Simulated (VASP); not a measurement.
OSZICAR of a VASP run on TiN:

OSZICAR:
```
       N       E                     dE             d eps       ncg     rms          rms(c)
DAV:   1    -0.161559187760E+03   -0.16156E+03   -0.64169E-04  4560   0.173E-01    0.736E-02
DAV:   2    -0.161561471749E+03   -0.22840E-02   -0.15074E-02  4783   0.808E-01    0.334E-01
DAV:   3    -0.161559028991E+03    0.24428E-02   -0.92025E-03  4719   0.621E-01    0.256E-02
DAV:   4    -0.161559043684E+03   -0.14693E-04   -0.18423E-04  4496   0.791E-02    0.824E-03
DAV:   5    -0.161559044897E+03   -0.12134E-05   -0.12847E-05  4288   0.225E-02    0.463E-03
DAV:   6    -0.161559044848E+03    0.49024E-07   -0.22001E-06  2663   0.130E-02
   1 F= -.16155904E+03 E0= -.16155976E+03  d E =0.214999E-02
```

Task: Which electronic solver shows in the log?

Result: It is blocked Davidson (ALGO = Normal, or the opening steps of other solvers). The INCAR had ALGO = Normal.

Task: Can the final energy be trusted as converged?

Result: The calculation finished and met its thresholds. It stopped with EDIFF = 1E-6, NELM = 100 (PBEsol GGA, plane waves, VASP's PBE PAW potentials (set 64)). This is a static run at fixed atoms, so only the electronic energy is converged: forces of up to 0.05 eV/Å remain, and the slab is not fully relaxed.

The cell is a thin slab with vacuum, built from TiN (rock salt): (110) face.
